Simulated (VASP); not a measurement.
# ZnSe in VASP: how settings move the PBE single point

The PBE single point of zincblende ZnSe, under -2.0 % strain along z alone is repeated with altered inputs. Which of them can be trusted?

The runs shown are made with VASP 6.6.1. PAW datasets, plane waves. (Simulation; spin polarisation is off.)

## Step 1: The cell

The cell comes from an earlier relaxation with r2SCAN in another program, then strained, with the atoms relaxed again.

The symmetry is I-4m2 (No. 119, tetragonal); conventional cell a = 4.006 Å, c = 5.552 Å, 22.27 Å³ an atom. Zn has 4 Se at 2.44 Å; Se has 4 Zn at 2.44 Å.

Coordinates:

```cif
data_structure
_symmetry_space_group_name_H-M 'P 1'
_symmetry_Int_Tables_number 1
_cell_length_a 3.9658
_cell_length_b 3.9658
_cell_length_c 4.0056
_cell_angle_alpha 59.667
_cell_angle_beta 59.667
_cell_angle_gamma 60.666
_cell_volume 44.54
loop_
_atom_site_label
_atom_site_type_symbol
_atom_site_fract_x
_atom_site_fract_y
_atom_site_fract_z
_atom_site_occupancy
Zn1 Zn 0.00000 0.00000 0.00000 1
Se1 Se 0.25000 0.25000 0.25000 1
```

## Step 2: Reference

INCAR reads:

```
ENCUT = 520.000000
SIGMA = 0.020000
EDIFF = 1.00e-07
GGA = PE
PREC = Accurate
IBRION = -1
ISIF = 2
ISMEAR = -1
NBANDS = 16
NELM = 120
NSW = 0
LASPH = .TRUE.
LCHARG = .TRUE.
LELF = .TRUE.
LWAVE = .FALSE.
LREAL = .FALSE.
```

KPOINTS reads:

```
KPOINTS created by Atomic Simulation Environment
0
Gamma
8 8 8
0 0 0
```

POSCAR reads:

```
Zn Se
 1.0000000000000000
     0.0000000000000000    2.8324206844000002    2.7757722707000001
     2.8324206844000002    0.0000000000000000    2.7757722707000001
     2.8324206844000002    2.8324206844000002    0.0000000000000000
 Zn  Se
   1   1
Cartesian
  0.0000000000000000  0.0000000000000000  0.0000000000000000
  1.4162103421999999  1.4162103421999999  1.3878861353499998
```

A file KPOINTS_OPT adds named points for the levels; it doesn't enter the self-consistent loop.

Potentials: the recommended PBE PAW datasets, 18 valence electrons.

Command:

```sh
mpirun -np 1 vasp_std
```

The closing lines of the self-consistent loop in OSZICAR:

```text
DAV:  12    -0.600008333226E+01   -0.10090E-05   -0.54954E-06  2432   0.139E-02    0.254E-03
DAV:  13    -0.600008359515E+01   -0.26289E-06   -0.45685E-07  2336   0.497E-03    0.117E-03
DAV:  14    -0.600008357194E+01    0.23207E-07   -0.30094E-08  1984   0.187E-03
   1 F= -.60000836E+01 E0= -.60000836E+01  d E =-.571379E-11
```

Run time: 42 s. Hardware: 1 MPI rank of Intel Xeon Platinum 8488C, shared host; peak memory 0.22 GiB.

It gives: energy (σ→0) -6.0001 eV, pressure 3.85 GPa, gap on the mesh 1.33 eV.

## Step 3: Try 1

Changes to INCAR since step 2:

```diff
@@ -9,8 +9,8 @@
 NBANDS = 16
-NELM = 120
 NSW = 0
 LASPH = .TRUE.
-LCHARG = .TRUE.
-LELF = .TRUE.
+LCHARG = .FALSE.
 LWAVE = .FALSE.
 LREAL = .FALSE.
+IVDW = 12
+NELM = 92
```

KPOINTS is that of step 2.

POSCAR is that of step 2.

Command:

```sh
mpirun -np 1 vasp_std
```

Printed to the terminal (iteration lines stand in OSZICAR):

```text
POSCAR found type information on POSCAR ZnSe
 POSCAR found :  2 types and       2 ions
 LDA part: xc-table for (Slater+PW92), standard interpolation
 POSCAR, INCAR and KPOINTS ok, starting setup
 FFT: planning ... GRIDC
 FFT: planning ... GRID_SOFT
 FFT: planning ... GRID
 WAVECAR not read
 entering main loop
```

OSZICAR:

```text
N       E                     dE             d eps       ncg     rms          rms(c)
DAV:   1     0.885274321845E+02    0.88527E+02   -0.89437E+03  1888   0.129E+03
DAV:   2    -0.777494224496E+00   -0.89305E+02   -0.83744E+02  2168   0.256E+02
DAV:   3    -0.624584967674E+01   -0.54684E+01   -0.54485E+01  2288   0.614E+01
DAV:   4    -0.628819775505E+01   -0.42348E-01   -0.42344E-01  2344   0.580E+00
DAV:   5    -0.628839168901E+01   -0.19393E-03   -0.19393E-03  2376   0.353E-01    0.494E+00
DAV:   6    -0.601958668822E+01    0.26881E+00   -0.53322E-01  2800   0.243E+01    0.376E+00
DAV:   7    -0.600002051164E+01    0.19566E-01   -0.15801E-01  2120   0.356E+00    0.159E+00
DAV:   8    -0.599977329786E+01    0.24721E-03   -0.44829E-03  2656   0.706E-01    0.460E-01
DAV:   9    -0.599998390428E+01   -0.21061E-03   -0.11096E-03  2216   0.255E-01    0.656E-02
DAV:  10    -0.600009279923E+01   -0.10889E-03   -0.21156E-04  2440   0.109E-01    0.241E-02
DAV:  11    -0.600008232328E+01    0.10476E-04   -0.40913E-05  2248   0.555E-02    0.496E-03
DAV:  12    -0.600008333226E+01   -0.10090E-05   -0.54954E-06  2432   0.139E-02    0.254E-03
DAV:  13    -0.600008359515E+01   -0.26289E-06   -0.45685E-07  2336   0.497E-03    0.117E-03
DAV:  14    -0.600008357194E+01    0.23207E-07   -0.30094E-08  1984   0.187E-03
   1 F= -.66602879E+01 E0= -.66602879E+01  d E =-.571379E-11
```

Parts of OUTCAR:

```text
k-points           NKPTS =     59   k-points in BZ     NKDIM =     59   number of bands    NBANDS=     16

   NELECT =      18.0000    total number of electrons

   dimension x,y,z NGX =    30 NGY =   30 NGZ =   30
   dimension x,y,z NGXF=    60 NGYF=   60 NGZF=   60

  energy-cutoff  :      520.00
  volume of cell :       44.54
      direct lattice vectors                 reciprocal lattice vectors
     0.000000000  2.832420684  2.775772271    -0.176527450  0.176527450  0.180130051
     2.832420684  0.000000000  2.775772271     0.176527450 -0.176527450  0.180130051
     2.832420684  2.832420684  0.000000000     0.176527450  0.176527450 -0.180130051

 k-points in reciprocal lattice and weights: KPOINTS created by Atomic Simulation Env
   0.00000000  0.00000000  0.00000000       0.002
   0.12500000  0.00000000  0.00000000       0.016
   0.25000000  0.00000000  0.00000000       0.016
   0.37500000  0.00000000  0.00000000       0.016
   0.50000000  0.00000000  0.00000000       0.008
   0.12500000  0.12500000  0.00000000       0.004
   0.25000000  0.12500000  0.00000000       0.016
   0.37500000  0.12500000  0.00000000       0.016
[... 51 more k-points ...]

 E-fermi :   2.2395

 k-point     1 :       0.0000    0.0000    0.0000
  band No.  band energies     occupation
      1     -11.5985      2.00000
      2      -4.8284      2.00000
      3      -4.8284      2.00000
      4      -4.8193      2.00000
      5      -4.4381      2.00000
      6      -4.4342      2.00000
      7       1.7770      2.00000
      8       1.7770      2.00000
      9       1.8492      2.00000
     10       3.1783      0.00000
     11       7.5921      0.00000
     12       7.5991      0.00000
     13       7.5991      0.00000
     14      11.8120      0.00000
     15      13.1243      0.00000
     16      13.4761      0.00000

 k-point     2 :       0.1250    0.0000    0.0000
  band No.  band energies     occupation
      1     -11.4935      2.00000
      2      -4.8210      2.00000
      3      -4.8121      2.00000
      4      -4.8042      2.00000
      5      -4.4391      2.00000
      6      -4.4361      2.00000
      7       0.4686      2.00000
      8       1.6125      2.00000
      9       1.6736      2.00000
     10       4.1582      0.00000
     11       7.5487      0.00000
     12       7.8539      0.00000
     13       7.8689      0.00000
     14      12.3766      0.00000
     15      12.5762      0.00000
     16      12.7280      0.00000

 k-point     3 :       0.2500    0.0000    0.0000
  band No.  band energies     occupation
      1     -11.2203      2.00000
      2      -4.7766      2.00000
      3      -4.7725      2.00000
      4      -4.7625      2.00000
      5      -4.4360      2.00000
      6      -4.4360      2.00000
      7      -1.3013      2.00000
      8       1.2626      2.00000
      9       1.3495      2.00000
     10       4.6040      0.00000
     11       8.2034      0.00000
     12       8.2410      0.00000
     13       8.4726      0.00000
     14      12.2260      0.00000
     15      12.2674      0.00000
     16      12.6180      0.00000

[... the tables of k-points 4 to 59 left out ...]

  Total       0.28363     0.28363     0.45966     0.00000     0.00000    -0.00000
  in kB      10.20326    10.20326    16.53570     0.00000     0.00000    -0.00000
  external pressure =       12.31 kB  Pullay stress =        0.00 kB

 POSITION                                       TOTAL-FORCE (eV/Angst)
 -----------------------------------------------------------------------------------
      0.00000      0.00000      0.00000         0.000000     -0.000000      0.000000
      1.41621      1.41621      1.38789        -0.000000      0.000000      0.000000
 -----------------------------------------------------------------------------------
    total drift:                               -0.000000     -0.000000      0.000000

  FREE ENERGIE OF THE ION-ELECTRON SYSTEM (eV)
  ---------------------------------------------------
  free  energy   TOTEN  =        -6.6602879421 eV

  energy  without entropy=       -6.6602879421  energy(sigma->0) =       -6.66028794
```

It took 47 s on 1 MPI rank of Intel Xeon Platinum 8488C, shared host; peak memory 0.2 GiB.

Changed: IVDW = 12, NELM = 92. The run ends normally. Its total energy is on another scale than the reference's; the pressure goes from 3.9 to 1.2 GPa. The dispersion term adds attraction between the atoms and leaves the bands as they are.

## Step 4: Try 2

INCAR reads:

```
ENCUT = 520.000000
SIGMA = 0.020000
EDIFF = 1.00e-07
GGA = PE
PREC = Accurate
IBRION = -1
ISIF = 2
ISMEAR = -1
NBANDS = 16
NSW = 0
LASPH = .TRUE.
LCHARG = .FALSE.
LWAVE = .FALSE.
LREAL = .FALSE.
LMAXMIX = 6
NELM = 61
```

KPOINTS is that of step 2.

POSCAR is that of step 2.

Command:

```sh
mpirun -np 1 vasp_std
```

Standard output, without the iteration lines:

```text
POSCAR found type information on POSCAR ZnSe
 POSCAR found :  2 types and       2 ions
 LDA part: xc-table for (Slater+PW92), standard interpolation
 POSCAR, INCAR and KPOINTS ok, starting setup
 FFT: planning ... GRIDC
 FFT: planning ... GRID_SOFT
 FFT: planning ... GRID
 WAVECAR not read
 entering main loop
```

OSZICAR:

```text
N       E                     dE             d eps       ncg     rms          rms(c)
DAV:   1     0.885274321845E+02    0.88527E+02   -0.89437E+03  1888   0.129E+03
DAV:   2    -0.777494224496E+00   -0.89305E+02   -0.83744E+02  2168   0.256E+02
DAV:   3    -0.624584967674E+01   -0.54684E+01   -0.54485E+01  2288   0.614E+01
DAV:   4    -0.628819775505E+01   -0.42348E-01   -0.42344E-01  2344   0.580E+00
DAV:   5    -0.628839168901E+01   -0.19393E-03   -0.19393E-03  2376   0.353E-01    0.516E+00
DAV:   6    -0.601901851990E+01    0.26937E+00   -0.53386E-01  2800   0.243E+01    0.387E+00
DAV:   7    -0.599984587367E+01    0.19173E-01   -0.15954E-01  2120   0.359E+00    0.163E+00
DAV:   8    -0.599978063045E+01    0.65243E-04   -0.44439E-03  2656   0.715E-01    0.465E-01
DAV:   9    -0.599998369619E+01   -0.20307E-03   -0.11203E-03  2216   0.255E-01    0.655E-02
DAV:  10    -0.600009146537E+01   -0.10777E-03   -0.20766E-04  2440   0.106E-01    0.238E-02
DAV:  11    -0.600008229931E+01    0.91661E-05   -0.40066E-05  2240   0.543E-02    0.521E-03
DAV:  12    -0.600008339219E+01   -0.10929E-05   -0.52818E-06  2448   0.136E-02    0.248E-03
DAV:  13    -0.600008358368E+01   -0.19150E-06   -0.41969E-07  2328   0.491E-03    0.119E-03
DAV:  14    -0.600008357642E+01    0.72662E-08   -0.32364E-08  1984   0.181E-03
   1 F= -.60000836E+01 E0= -.60000836E+01  d E =-.571303E-11
```

OUTCAR, selected sections:

```text
k-points           NKPTS =     59   k-points in BZ     NKDIM =     59   number of bands    NBANDS=     16

   NELECT =      18.0000    total number of electrons

   dimension x,y,z NGX =    30 NGY =   30 NGZ =   30
   dimension x,y,z NGXF=    60 NGYF=   60 NGZF=   60

  energy-cutoff  :      520.00
  volume of cell :       44.54
      direct lattice vectors                 reciprocal lattice vectors
     0.000000000  2.832420684  2.775772271    -0.176527450  0.176527450  0.180130051
     2.832420684  0.000000000  2.775772271     0.176527450 -0.176527450  0.180130051
     2.832420684  2.832420684  0.000000000     0.176527450  0.176527450 -0.180130051

 k-points in reciprocal lattice and weights: KPOINTS created by Atomic Simulation Env
   0.00000000  0.00000000  0.00000000       0.002
   0.12500000  0.00000000  0.00000000       0.016
   0.25000000  0.00000000  0.00000000       0.016
   0.37500000  0.00000000  0.00000000       0.016
   0.50000000  0.00000000  0.00000000       0.008
   0.12500000  0.12500000  0.00000000       0.004
   0.25000000  0.12500000  0.00000000       0.016
   0.37500000  0.12500000  0.00000000       0.016
[... 51 more k-points ...]

 E-fermi :   2.2395

 k-point     1 :       0.0000    0.0000    0.0000
  band No.  band energies     occupation
      1     -11.5985      2.00000
      2      -4.8284      2.00000
      3      -4.8284      2.00000
      4      -4.8193      2.00000
      5      -4.4380      2.00000
      6      -4.4342      2.00000
      7       1.7770      2.00000
      8       1.7770      2.00000
      9       1.8492      2.00000
     10       3.1783      0.00000
     11       7.5921      0.00000
     12       7.5991      0.00000
     13       7.5991      0.00000
     14      11.8120      0.00000
     15      13.1243      0.00000
     16      13.4761      0.00000

 k-point     2 :       0.1250    0.0000    0.0000
  band No.  band energies     occupation
      1     -11.4936      2.00000
      2      -4.8210      2.00000
      3      -4.8121      2.00000
      4      -4.8042      2.00000
      5      -4.4391      2.00000
      6      -4.4361      2.00000
      7       0.4686      2.00000
      8       1.6125      2.00000
      9       1.6736      2.00000
     10       4.1582      0.00000
     11       7.5487      0.00000
     12       7.8539      0.00000
     13       7.8689      0.00000
     14      12.3766      0.00000
     15      12.5762      0.00000
     16      12.7280      0.00000

 k-point     3 :       0.2500    0.0000    0.0000
  band No.  band energies     occupation
      1     -11.2203      2.00000
      2      -4.7766      2.00000
      3      -4.7725      2.00000
      4      -4.7624      2.00000
      5      -4.4360      2.00000
      6      -4.4360      2.00000
      7      -1.3013      2.00000
      8       1.2626      2.00000
      9       1.3495      2.00000
     10       4.6040      0.00000
     11       8.2034      0.00000
     12       8.2410      0.00000
     13       8.4726      0.00000
     14      12.2260      0.00000
     15      12.2674      0.00000
     16      12.6180      0.00000

[... the tables of k-points 4 to 59 left out ...]

  Total        1.0121215      1.0121215      1.1888611      0.0000000      0.0000000      0.0000000
  in kB       36.4094322     36.4094322     42.7673521      0.0000000      0.0000000      0.0000000
  external PRESSURE =      38.5287388 kB  Pullay stress =       0.0000000 kB

 POSITION                                       TOTAL-FORCE (eV/Angst)
 -----------------------------------------------------------------------------------
      0.00000      0.00000      0.00000         0.000000      0.000000     -0.000000
      1.41621      1.41621      1.38789        -0.000000     -0.000000      0.000000
 -----------------------------------------------------------------------------------
    total drift:                               -0.000000     -0.000000      0.000000

  FREE ENERGIE OF THE ION-ELECTRON SYSTEM (eV)
  ---------------------------------------------------
  free  energy   TOTEN  =        -6.0000835764 eV

  energy  without entropy=       -6.0000835764  energy(sigma->0) =       -6.00008358
```

It took 39 s on 1 MPI rank of Intel Xeon Platinum 8488C, shared host; peak memory 0.2 GiB.

Changed: LMAXMIX = 6, NELM = 61. The run ends normally. Against the reference the energy moves by less than 0.1 meV/atom.

[end of part 1 of 2]
